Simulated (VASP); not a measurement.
# Y5Sc3 (I4/mmm) in VASP: relaxation of volume and atoms at fixed shape with r2SCAN

Aim: the relaxation of volume and atoms at fixed shape of Y5Sc3 with r2SCAN.

All numbers are computed with VASP 6.6.1; they aren't measurements. Logs are shortened: lines on timing, memory, paths and dates and some standing lists are left out, and cuts for length are marked.

## Step 1: The cell of the first run

It takes space group I4/mmm (No. 139, tetragonal). Conventional cell: a = 6.960 Å, b = 6.960 Å, c = 9.842 Å, α = 90.00°, β = 90.00°, γ = 90.00°. Sc (site symmetry mmm) has 2 Sc at 3.48 Å and 10 Y at 3.48 Å within 4.6 Å. Sc (site symmetry 4/mmm) has 4 Sc at 3.48 Å and 8 Y at 3.48 Å within 4.6 Å. Y (site symmetry 2/m) has 6 Sc at 3.48 Å and 6 Y at 3.48 Å within 4.6 Å. Within 4.6 Å of Y (site symmetry 4/mmm) lie 4 Sc at 3.48 Å and 8 Y at 3.48 Å.

## Step 2: Relaxation of volume and atoms at fixed shape, r2SCAN

Input file POSCAR:

```
Y5Sc3
1.0
    0.0000000000      4.9212500000      4.9212500000
    4.9212500000      0.0000000000      4.9212500000
    4.9212500000      4.9212500000      0.0000000000
Sc Y
3 5
Direct
    0.0000000000      0.0000000000      0.0000000000
    0.0000000000      0.0000000000      0.5000000000
    0.5000000000      0.5000000000      0.5000000000
    0.0000000000      0.5000000000      0.0000000000
    0.0000000000      0.5000000000      0.5000000000
    0.5000000000      0.0000000000      0.0000000000
    0.5000000000      0.0000000000      0.5000000000
    0.5000000000      0.5000000000      0.0000000000
```

Input file INCAR.step1:

```
PREC = Accurate ; ENCUT = 550
ISMEAR = -1 ; SIGMA = 0.05
LREAL = False ; LASPH = True
NELM = 120 ; GGA = PE
ALGO = Normal ; EDIFF = 1E-5
LWAVE = True ; LCHARG = False
GGA_COMPAT = False ; IBRION = 2
ISIF = 3 ; EDIFFG = -0.005
NELMIN = 4 ; NSW = 100
```

Input file INCAR.step2:

```
PREC = Accurate ; ENCUT = 550
EDIFF = 1E-7 ; ISMEAR = -1
SIGMA = 0.05 ; LREAL = False
LASPH = True ; NELM = 120
ALGO = Normal ; ISIF = 8
LWAVE = False ; LCHARG = False
METAGGA = R2SCAN ; LMIXTAU = True
IBRION = 2 ; NSW = 80
EDIFFG = -0.01 ; ISTART = 1
GGA_COMPAT = False ; NELMIN = 4
```

Input file KPOINTS:

```
regular mesh
0
Gamma
  4 4 4
```

Potentials or basis: VASP PAW PBE potentials, release 64 (Sc_sv, Y_sv).

Launch:

```sh
$ cat potpaw_PBE.64/Sc_sv/POTCAR potpaw_PBE.64/Y_sv/POTCAR > POTCAR
$ cp INCAR.step1 INCAR
$ mpirun -np 1 vasp_std > vasp.out
$ cp INCAR.step2 INCAR
$ mpirun -np 1 vasp_std > vasp.out
```

OUTCAR:

```text
PREC = Accurate
   ENCUT = 550
   EDIFF = 1E-7
   ISMEAR = -1
   LREAL = False
   LASPH = True
   NELM = 120
   ISIF = 8
   METAGGA = R2SCAN
   IBRION = 2
   NSW = 80
   EDIFFG = -0.01
   ISTART = 1
   NELMIN = 4

 ion  position               nearest neighbor table
   1  0.000  0.000  0.000-   4 3.48   6 3.48   5 3.48   7 3.48   4 3.48   5 3.48   8 3.48   6 3.48
                             7 3.48   8 3.48
   2  0.000  0.000  0.500-   5 3.48   7 3.48   4 3.48   6 3.48   4 3.48   5 3.48   6 3.48   7 3.48

   3  0.500  0.500  0.500-   5 3.48   7 3.48   8 3.48   4 3.48   6 3.48   8 3.48   6 3.48   7 3.48
                             4 3.48   5 3.48
   4  0.000  0.500  0.000-   1 3.48   5 3.48   8 3.48   2 3.48   3 3.48   5 3.48   1 3.48   2 3.48
                             6 3.48   3 3.48   6 3.48   8 3.48
   5  0.000  0.500  0.500-   2 3.48   3 3.48   4 3.48   1 3.48   4 3.48   8 3.48   1 3.48   2 3.48
                             7 3.48   3 3.48   7 3.48   8 3.48
   6  0.500  0.000  0.000-   1 3.48   7 3.48   8 3.48   2 3.48   3 3.48   7 3.48   3 3.48   4 3.48
                             8 3.48   1 3.48   2 3.48   4 3.48
   7  0.500  0.000  0.500-   2 3.48   3 3.48   6 3.48   1 3.48   6 3.48   8 3.48   3 3.48   5 3.48
                             8 3.48   1 3.48   2 3.48   5 3.48
   8  0.500  0.500  0.000-   3 3.48   4 3.48   6 3.48   3 3.48   5 3.48   7 3.48   1 3.48   6 3.48
                             7 3.48   1 3.48   4 3.48   5 3.48

  LATTYP: Found a face centered cubic cell.
 ALAT       =     9.8425000000

  Lattice vectors:

 A1 = (   0.0000000000,   4.9212500000,   4.9212500000)
 A2 = (   4.9212500000,   0.0000000000,   4.9212500000)
 A3 = (   4.9212500000,   4.9212500000,   0.0000000000)

Analysis of symmetry for initial positions (statically):
=====================================================================
 Subroutine PRICEL returns:
 Original cell was already a primitive cell.

 Routine SETGRP: Setting up the symmetry group for a
 face centered cubic supercell.

 Subroutine GETGRP returns: Found 16 space group operations
 (whereof  8 operations were pure point group operations)
 out of a pool of 48 trial point group operations.

The static configuration has the point symmetry D_2h.
 The point group associated with its full space group is D_4h.

Analysis of symmetry for dynamics (positions and initial velocities):
=====================================================================
 Subroutine PRICEL returns:
 Original cell was already a primitive cell.

 Routine SETGRP: Setting up the symmetry group for a
 face centered cubic supercell.

 Subroutine GETGRP returns: Found 16 space group operations
 (whereof  8 operations were pure point group operations)
 out of a pool of 48 trial point group operations.

The dynamic configuration has the point symmetry D_2h.
 The point group associated with its full space group is D_4h.

 Subroutine INISYM returns: Found 16 space group operations
 (whereof  8 operations are pure point group operations),
 and found     1 'primitive' translations

----------------------------------------------------------------------------------------

                                     Primitive cell

  volume of cell :     238.3726

  direct lattice vectors                    reciprocal lattice vectors
     0.000000000  4.921250000  4.921250000    -0.101600203  0.101600203  0.101600203
     4.921250000  0.000000000  4.921250000     0.101600203 -0.101600203  0.101600203
     4.921250000  4.921250000  0.000000000     0.101600203  0.101600203 -0.101600203

  length of vectors
     6.959698494  6.959698494  6.959698494     0.175976714  0.175976714  0.175976714

  position of ions in fractional coordinates (direct lattice)
     0.000000000  0.000000000  0.000000000
     0.000000000  0.000000000  0.500000000
     0.500000000  0.500000000  0.500000000
     0.000000000  0.500000000  0.000000000
     0.000000000  0.500000000  0.500000000
     0.500000000  0.000000000  0.000000000
[... 95 lines left out ...]
  Fermi-wavevector in a.u.,A,eV,Ry     =   1.174402  2.219299 18.765444  1.379221
  Thomas-Fermi vector in A             =   2.310800
   LORBIT       =      0    0 simple, 1 ext, 2 COOP (PROOUT), +10 PAW based schemes
   METAGGA = R2SCAN    functional components
   LHFCALC =     F    Hartree Fock is set to
   AEXX    =    0.0000 exact exchange contribution
   IVDW    =     0    specifies the selected vdW correction
   LEPSILON=     F    determine dielectric tensor
   LRPA    =     F    only Hartree local field effects (RPA)
 conjugate gradient relaxation of ions
 non-spin polarized calculation
  energy-cutoff  :      550.00
  volume of cell :      238.37
 maximum number of plane-waves:      7046
 NGX is ok and might be reduce to    54
   NGX = 27   NGY = 27   NGZ = 27

--------------------------------------- Ionic step        1  -------------------------------------------

 number of electron      87.9999995 magnetization

 Free energy of the ion-electron system (eV)
  ---------------------------------------------------
  ext. energy  EPLUGINS =         0.00000000
  ---------------------------------------------------
  free energy    TOTEN  =      -134.81732240 eV

  energy without entropy =     -134.68144534  energy(sigma->0) =     -134.74938387

------------------------ aborting loop because EDIFF is reached ----------------------------------------

  FORCE on cell =-STRESS in cart. coord.  units (eV):
  Direction    XX          YY          ZZ          XY          YZ          ZX
  --------------------------------------------------------------------------------------
  -------------------------------------------------------------------------------------
  Total        0.5850701      0.5850701      0.1197058      0.0000000      0.0000000      0.0000000
  in kB        3.9324409      3.9324409      0.8045802      0.0000000      0.0000000      0.0000000
  external PRESSURE =       2.8898206 kB  Pullay stress =       0.0000000 kB

 VOLUME and BASIS-vectors are now :
 -----------------------------------------------------------------------------
  energy-cutoff  :      550.00
  volume of cell :      238.37
      direct lattice vectors                 reciprocal lattice vectors
     0.000000000  4.921250000  4.921250000    -0.101600203  0.101600203  0.101600203
     4.921250000  0.000000000  4.921250000     0.101600203 -0.101600203  0.101600203
     4.921250000  4.921250000  0.000000000     0.101600203  0.101600203 -0.101600203

 POSITION                                       TOTAL-FORCE (eV/Angst)
 -----------------------------------------------------------------------------------
      0.00000      0.00000      0.00000         0.000000     -0.000000     -0.000000
      2.46062      2.46062      0.00000         0.000000      0.000000     -0.000000
      4.92125      4.92125      4.92125        -0.000000      0.000000      0.000000
      2.46062      0.00000      2.46062        -0.000000      0.000000     -0.000000
      4.92125      2.46062      2.46062        -0.000000     -0.000000     -0.000000
      0.00000      2.46062      2.46062         0.000000     -0.000000     -0.000000
      2.46062      4.92125      2.46062         0.000000      0.000000     -0.000000
      2.46062      2.46062      4.92125         0.000000      0.000000      0.000000
 -----------------------------------------------------------------------------------
    total drift:                               -0.000000      0.000000     -0.000000

  FREE ENERGIE OF THE ION-ELECTRON SYSTEM (eV)
  ---------------------------------------------------
  free  energy   TOTEN  =      -134.8173224026 eV

  energy  without entropy=     -134.6814453429  energy(sigma->0) =     -134.74938387

--------------------------------------- Ionic step        2  -------------------------------------------

 number of electron      87.9999998 magnetization

 Free energy of the ion-electron system (eV)
  ---------------------------------------------------
  ext. energy  EPLUGINS =         0.00000000
  ---------------------------------------------------
  free energy    TOTEN  =      -134.81884335 eV

  energy without entropy =     -134.68037056  energy(sigma->0) =     -134.74960696

 E-fermi :   3.2493     XC(G=0): -10.2108

 val. band max:        3.2480068445   @ k =  -0.2500   0.5000   0.2500
 cond. band min:       3.2497159988   @ k =   0.2500   0.0000   0.0000
 fundamental gap:      0.0017091544
 Fermi energy:         3.2492566890

 k-point     1 :       0.0000    0.0000    0.0000
  band No.  band energies     occupation
      1     -48.7010      2.00000
      2     -48.6448      2.00000
      3     -48.6443      2.00000
      4     -40.7753      2.00000
      5     -40.7304      2.00000
      6     -40.7304      2.00000
[... 704 lines left out ...]
     51       3.6865      0.00032
     52       3.7289      0.00014

------------------------ aborting loop because EDIFF is reached ----------------------------------------

  FORCE on cell =-STRESS in cart. coord.  units (eV):
  Direction    XX          YY          ZZ          XY          YZ          ZX
  --------------------------------------------------------------------------------------
  -------------------------------------------------------------------------------------
  Total        0.1259156      0.1259156     -0.3377121      0.0000000      0.0000000      0.0000000
  in kB        0.8397696      0.8397696     -2.2523053      0.0000000      0.0000000      0.0000000
  external PRESSURE =      -0.1909221 kB  Pullay stress =       0.0000000 kB

 VOLUME and BASIS-vectors are now :
 -----------------------------------------------------------------------------
  energy-cutoff  :      550.00
  volume of cell :      240.23
      direct lattice vectors                 reciprocal lattice vectors
     0.000000000  4.934009487  4.934009487    -0.101337462  0.101337462  0.101337462
     4.934009487  0.000000000  4.934009487     0.101337462 -0.101337462  0.101337462
     4.934009487  4.934009487  0.000000000     0.101337462  0.101337462 -0.101337462

 POSITION                                       TOTAL-FORCE (eV/Angst)
 -----------------------------------------------------------------------------------
      0.00000      4.93401      4.93401        -0.000000      0.000000     -0.000000
      7.40101      7.40101      9.86802         0.000000     -0.000000      0.000000
      4.93401      4.93401      4.93401         0.000000      0.000000     -0.000000
      7.40101      4.93401      2.46700         0.000000      0.000000     -0.000000
      4.93401      7.40101      7.40101        -0.000000     -0.000000     -0.000000
      4.93401      7.40101      2.46700        -0.000000     -0.000000     -0.000000
      7.40101      4.93401      7.40101         0.000000      0.000000     -0.000000
      7.40101      7.40101      4.93401        -0.000000      0.000000     -0.000000
 -----------------------------------------------------------------------------------
    total drift:                                0.000000      0.000000     -0.000000

  FREE ENERGIE OF THE ION-ELECTRON SYSTEM (eV)
  ---------------------------------------------------
  free  energy   TOTEN  =      -134.8188433484 eV

  energy  without entropy=     -134.6803705627  energy(sigma->0) =     -134.74960696

 reached required accuracy - stopping structural energy minimisation
```

Run time: 51 min. Hardware: 1 thread of Intel Xeon 6975P-C (Granite Rapids), shared host; peak memory 0.52 GiB.

Results:

| Property | Result |
| --- | --- |
| Free energy | -134.8188 eV |
| Relaxed volume | 30.03 Å³/atom |
| Relaxed cell | a = 6.978 Å, b = 6.978 Å, c = 6.978 Å, α = 60.00°, β = 60.00°, γ = 60.00° |
| Space group after relaxing (to 0.1 Å) | I4/mmm (No. 139) |
| Energy gained by relaxing | 0.2 meV/atom |
| Ionic steps | 2 |
| Pressure after relaxing | 0.0 GPa |
| Band gap on the k mesh | zero (bands 44 and 45 overlap by 0.53 eV) |

Step by step:
| step | energy change (eV) | largest force (eV/Å) | pressure (GPa) | volume (Å³) |
| --- | --- | --- | --- | --- |
| 1 | 0.0000 | 0.0000 | 0.29 | 238.37 |
| 2 | -0.0015 | 0.0000 | -0.02 | 240.23 |

Final structure:
```cif
data_structure
_symmetry_space_group_name_H-M 'P 1'
_symmetry_Int_Tables_number 1
_cell_length_a 6.9777
_cell_length_b 6.9777
_cell_length_c 6.9777
_cell_angle_alpha 60.000
_cell_angle_beta 60.000
_cell_angle_gamma 60.000
_cell_volume 240.23
loop_
_atom_site_label
_atom_site_type_symbol
_atom_site_fract_x
_atom_site_fract_y
_atom_site_fract_z
_atom_site_occupancy
Sc1 Sc 0.00000 0.00000 0.00000 1
Sc2 Sc 0.00000 0.00000 0.50000 1
Sc3 Sc 0.50000 0.50000 0.50000 1
Y1 Y 0.00000 0.50000 0.00000 1
Y2 Y 0.00000 0.50000 0.50000 1
Y3 Y 0.50000 0.00000 0.00000 1
Y4 Y 0.50000 0.00000 0.50000 1
Y5 Y 0.50000 0.50000 0.00000 1
```

Caveat: the PAW data sets were made with another functional, which shifts forces and pressure a little.
